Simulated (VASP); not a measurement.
All values below come from PBEsol GGA, VASP's PBE PAW potentials (set 64) (plane waves; VASP 6.6.1).

VASP ran on this input.

### INCAR
```
SYSTEM = ZnO(110) slab
PREC = Normal
ENCUT = 450
EDIFF = 1E-6
NELM = 100
ALGO = Normal
LREAL = Auto
LASPH = .TRUE.
ISMEAR = 0
SIGMA = 0.05
GGA = PS
LMAXMIX = 4
LWAVE = .FALSE.
LCHARG = .FALSE.
NELMIN = 4
LDIPOL = .TRUE.
IDIPOL = 3
DIPOL = 0.5 0.5 0.5
LVHAR = .TRUE.
LORBIT = 11
```

**KPOINTS**
```
Regular mesh
0
Gamma
 4 4 1
0 0 0
```

### POSCAR
```
ZnO(110) slab
1
    5.2238605491     0.0000000000     0.0000000000
    0.0000000000     5.6087154367     0.0000000000
    0.0000000000     0.0000000000    24.6600894924
Zn O
12 12
Direct
  0.0206530332   0.8831590342   0.6552968083
  0.5206530332   0.6168409658   0.6552968083
  0.9969488186   0.4181331702   0.6015013658
  0.4969488186   0.0818668298   0.6015013658
  0.9994840197   0.9195504484   0.5329064695
  0.4994840197   0.5804495516   0.5329064695
  0.9994840197   0.4195504484   0.4670935305
  0.4994840197   0.0804495516   0.4670935305
  0.9969488186   0.9181331702   0.3984986342
  0.4969488186   0.5818668298   0.3984986342
  0.0206530332   0.3831590342   0.3447031917
  0.5206530332   0.1168409658   0.3447031917
  0.3724578183   0.9197076593   0.6662572655
  0.8724578183   0.5802923407   0.6662572655
  0.3752185097   0.4131425839   0.5994126707
  0.8752185097   0.0868574161   0.5994126707
  0.3812378006   0.9174902504   0.5335919118
  0.8812378006   0.5825097496   0.5335919118
  0.3812378006   0.4174902504   0.4664080882
  0.8812378006   0.0825097496   0.4664080882
  0.3752185097   0.9131425839   0.4005873293
  0.8752185097   0.5868574161   0.4005873293
  0.3724578183   0.4197076593   0.3337427345
  0.8724578183   0.0802923407   0.3337427345
```

POTCAR, in this order: Zn O (PBE.64 set). Program: vasp_std. Read from the step before: WAVECAR.

The run wrote:

**OSZICAR**
```
       N       E                     dE             d eps       ncg     rms          rms(c)
DAV:   1    -0.112630052342E+03   -0.11263E+03   -0.13810E-06  1691   0.141E-02    0.172E-03
DAV:   2    -0.112630052304E+03    0.37126E-07   -0.32618E-07  1660   0.106E-02    0.530E-04
DAV:   3    -0.112630052315E+03   -0.10161E-07   -0.88085E-08  1540   0.156E-03    0.276E-04
DAV:   4    -0.112630052323E+03   -0.79490E-08   -0.27927E-08  1476   0.169E-03
   1 F= -.11263005E+03 E0= -.11263005E+03  d E =-.578085E-16
```

File OUTCAR:
```
------------------------ aborting loop because EDIFF is reached ----------------------------------------
  FORCE on cell =-STRESS in cart. coord.  units (eV):
  Direction    XX          YY          ZZ          XY          YZ          ZX
  --------------------------------------------------------------------------------------
  Total       -0.0458383     -1.7589005     -4.4637837      0.0000000      0.0000000      0.0000000
  in kB       -0.1016459     -3.9003379     -9.8983794      0.0000000      0.0000000      0.0000000
  external PRESSURE =      -4.6334544 kB  Pullay stress =       0.0000000 kB
  volume of cell :      722.52
      direct lattice vectors                 reciprocal lattice vectors
     5.223860549  0.000000000  0.000000000     0.191429306  0.000000000  0.000000000
     0.000000000  5.608715437  0.000000000     0.000000000  0.178293945  0.000000000
     0.000000000  0.000000000 24.660089492     0.000000000  0.000000000  0.040551353
 POSITION                                       TOTAL-FORCE (eV/Angst)
 -----------------------------------------------------------------------------------
      0.10789      4.95339     16.15968         0.007560     -0.103048      0.001885
      2.71982      3.45969     16.15968         0.007560      0.103048      0.001885
      5.20792      2.34519     14.83308        -0.023500     -0.029439      0.034473
      2.59599      0.45917     14.83308        -0.023500      0.029439      0.034473
      5.22117      5.15750     13.14152         0.005878     -0.034728     -0.118891
      2.60923      3.25558     13.14152         0.005878      0.034728     -0.118891
      5.22117      2.35314     11.51857         0.005878     -0.034728      0.118891
      2.60923      0.45122     11.51857         0.005878      0.034728      0.118891
      5.20792      5.14955      9.82701        -0.023500     -0.029439     -0.034473
      2.59599      3.26353      9.82701        -0.023500      0.029439     -0.034473
      0.10789      2.14903      8.50041         0.007560     -0.103048     -0.001885
      2.71982      0.65533      8.50041         0.007560      0.103048     -0.001885
      1.94567      5.15838     16.42996         0.039711     -0.001603     -0.090065
      4.55760      3.25469     16.42996         0.039711      0.001603     -0.090065
      1.96009      2.31720     14.78157         0.030018      0.143992     -0.063843
      4.57202      0.48716     14.78157         0.030018     -0.143992     -0.063843
      1.99153      5.14594     13.15842        -0.059667     -0.048131     -0.009367
      4.60346      3.26713     13.15842        -0.059667      0.048131     -0.009367
      1.99153      2.34158     11.50167        -0.059667     -0.048131      0.009367
      4.60346      0.46277     11.50167        -0.059667      0.048131      0.009367
      1.96009      5.12156      9.87852         0.030018      0.143992      0.063843
      4.57202      3.29152      9.87852         0.030018     -0.143992      0.063843
      1.94567      2.35402      8.23013         0.039711     -0.001603      0.090065
      4.55760      0.45034      8.23013         0.039711      0.001603      0.090065
 -----------------------------------------------------------------------------------
    total drift:                               -0.004656      0.000000      0.000115
  FREE ENERGIE OF THE ION-ELECTRON SYSTEM (eV)
  ---------------------------------------------------
  free  energy   TOTEN  =      -112.6300523226 eV

  energy  without entropy=     -112.6300523226  energy(sigma->0) =     -112.63005232

 total charge

# of ion       s       p       d       tot
------------------------------------------
    1        0.520   0.498   9.886  10.904
    2        0.520   0.498   9.886  10.904
    3        0.467   0.503   9.904  10.875
    4        0.467   0.503   9.904  10.875
    5        0.460   0.483   9.896  10.838
    6        0.460   0.483   9.896  10.838
    7        0.460   0.483   9.896  10.838
    8        0.460   0.483   9.896  10.838
    9        0.467   0.503   9.904  10.875
   10        0.467   0.503   9.904  10.875
   11        0.520   0.498   9.886  10.904
   12        0.520   0.498   9.886  10.904
   13        1.563   3.413   0.000   4.976
   14        1.563   3.413   0.000   4.976
   15        1.556   3.441   0.000   4.997
   16        1.556   3.441   0.000   4.997
   17        1.556   3.429   0.000   4.985
   18        1.556   3.429   0.000   4.985
   19        1.556   3.429   0.000   4.985
   20        1.556   3.429   0.000   4.985
   21        1.556   3.441   0.000   4.997
   22        1.556   3.441   0.000   4.997
   23        1.563   3.413   0.000   4.976
   24        1.563   3.413   0.000   4.976
--------------------------------------------------
tot         24.484  47.069 118.742 190.296
```
(Selected blocks of OUTCAR.)

This is a single-point run with the ions held fixed. Its electronic loop converged, but the geometry is not fully relaxed: forces of up to 0.16 eV/Å remain.  At this cut-off the stress carries a Pulay error, which pulls relaxed volumes low.

The cell is a thin slab with vacuum, built from ZnO (wurtzite): (110) face.
